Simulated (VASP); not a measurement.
Calculation: PBEsol GGA, VASP's PBE PAW potentials (set 64) (plane waves; VASP 6.6.1). For the first row: Numerical set-up: 400 eV cut-off, 10×10×7 Γ-centred mesh, tetrahedra with Blöchl corrections, potentials Ba_sv Si.

```
system                     energy (eV/atom)
-------------------------  ----------------
BaSi2 (space group P-3m1)           -4.9512
Ba (bcc)                            -2.1495
Si (diamond)                        -5.7459
```

The references are the elements' solids at the same level; no temperature or zero-point terms are added.

### Question
What is the formation energy per atom of BaSi$_{2}$?

### Answer
The references average (1×(-2.1495) + 2×(-5.7459))/3 = -4.5471 eV, so the formation energy is -4.9512 − (-4.5471) = -0.404 eV/atom.
